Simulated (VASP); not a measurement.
Level of theory: PBE GGA, VASP's PBE PAW potentials (set 64) (plane waves; VASP).

A VASP calculation is set up with these files.

### POSCAR
```
GaP(110) slab
1
    5.5049167796     0.0000000000     0.0000000000
    0.0000000000     3.8925640277     0.0000000000
    0.0000000000     0.0000000000    26.8288391829
Ga P
6 6
Direct
  0.9459934477   0.0000000000   0.6658347629
  0.5184530411   0.5000000000   0.6124548081
  0.0155962267   0.0000000000   0.5347955439
  0.5155962267   0.5000000000   0.4652044561
  0.0184530411   0.0000000000   0.3875451919
  0.4459934477   0.5000000000   0.3341652371
  0.2677265335   0.0000000000   0.6081685153
  0.7387273672   0.5000000000   0.6895105449
  0.2635033838   0.0000000000   0.4622950881
  0.7635033838   0.5000000000   0.5377049119
  0.2387273672   0.0000000000   0.3104894551
  0.7677265335   0.5000000000   0.3918314847
```

### INCAR
```
! general
SYSTEM =GaP(110) slab
PREC   =Normal
ENCUT  =400
LREAL  =.FALSE.
LASPH  =.TRUE.

! electronic loop
EDIFF  =1E-6
NELM   =100
NELMIN =4
ALGO   =Normal
LMAXMIX=4

! smearing
ISMEAR =0
SIGMA  =0.05

! functional
GGA    =PE

! output
LWAVE  =.FALSE.
LCHARG =.FALSE.
LORBIT =11
LVHAR  =.TRUE.

! other
LDIPOL =.TRUE.
IDIPOL =3
DIPOL  =0.5 0.5 0.5
```

**KPOINTS**
```
Automatic mesh
0
Gamma
4 5 1
0 0 0
```

POTCAR, in this order: Ga_d P (PBE.64 set). Program: vasp_std. Read from the step before: WAVECAR.

Output

OSZICAR:
```
       N       E                     dE             d eps       ncg     rms          rms(c)
DAV:   1    -0.527196439892E+02   -0.52720E+02   -0.72601E-05  1400   0.954E-02    0.811E-03
DAV:   2    -0.527196390470E+02    0.49422E-05   -0.30392E-05  1360   0.479E-02    0.625E-03
DAV:   3    -0.527196388349E+02    0.21215E-06   -0.62023E-06  1320   0.142E-02    0.569E-03
DAV:   4    -0.527196389227E+02   -0.87830E-07   -0.81059E-07   752   0.142E-02
   1 F= -.52719639E+02 E0= -.52719639E+02  d E =-.134513E-13
```

### OUTCAR
```
------------------------ aborting loop because EDIFF is reached ----------------------------------------
  FORCE on cell =-STRESS in cart. coord.  units (eV):
  Direction    XX          YY          ZZ          XY          YZ          ZX
  --------------------------------------------------------------------------------------
  Total       -1.1764957     -2.2429540     -0.5994408      0.0000000      0.0000000      0.0000000
  in kB       -3.2787819     -6.2508998     -1.6705846      0.0000000      0.0000000      0.0000000
  external PRESSURE =      -3.7334221 kB  Pullay stress =       0.0000000 kB
  volume of cell :      574.89
      direct lattice vectors                 reciprocal lattice vectors
     5.504916780  0.000000000  0.000000000     0.181655789  0.000000000  0.000000000
     0.000000000  3.892564028  0.000000000     0.000000000  0.256900077  0.000000000
     0.000000000  0.000000000 26.828839183     0.000000000  0.000000000  0.037273323
 POSITION                                       TOTAL-FORCE (eV/Angst)
 -----------------------------------------------------------------------------------
      5.20762      0.00000     17.86357         0.011925      0.000000     -0.017626
      2.85404      1.94628     16.43145        -0.019110      0.000000     -0.021602
      0.08586      0.00000     14.34794        -0.014074      0.000000      0.010782
      2.83831      1.94628     12.48090        -0.014074      0.000000     -0.010782
      0.10158      0.00000     10.39739        -0.019110      0.000000      0.021602
      2.45516      1.94628      8.96527         0.011925      0.000000      0.017626
      1.47381      0.00000     16.31646         0.000175      0.000000      0.016735
      4.06663      1.94628     18.49877         0.011017      0.000000     -0.007259
      1.45056      0.00000     12.40284         0.010067      0.000000     -0.003450
      4.20302      1.94628     14.42600         0.010067      0.000000      0.003450
      1.31417      0.00000      8.33007         0.011017      0.000000      0.007259
      4.22627      1.94628     10.51238         0.000175      0.000000     -0.016735
 -----------------------------------------------------------------------------------
    total drift:                               -0.001626     -0.000000     -0.000048
  FREE ENERGIE OF THE ION-ELECTRON SYSTEM (eV)
  ---------------------------------------------------
  free  energy   TOTEN  =       -52.7196389227 eV

  energy  without entropy=      -52.7196389227  energy(sigma->0) =      -52.71963892

 total charge

# of ion       s       p       d       tot
------------------------------------------
    1        0.929   0.712   9.987  11.628
    2        0.857   0.798  10.006  11.661
    3        0.860   0.808  10.004  11.672
    4        0.860   0.808  10.004  11.672
    5        0.857   0.798  10.006  11.661
    6        0.929   0.712   9.987  11.628
    7        1.026   1.500   0.000   2.526
    8        1.070   1.419   0.000   2.489
    9        1.025   1.497   0.000   2.522
   10        1.025   1.497   0.000   2.522
   11        1.070   1.419   0.000   2.489
   12        1.026   1.500   0.000   2.526
--------------------------------------------------
tot         11.534  13.468  59.994  84.997
```
(Selected blocks of OUTCAR.)

The cell is a thin slab with vacuum, built from GaP (zinc blende): (110) face.
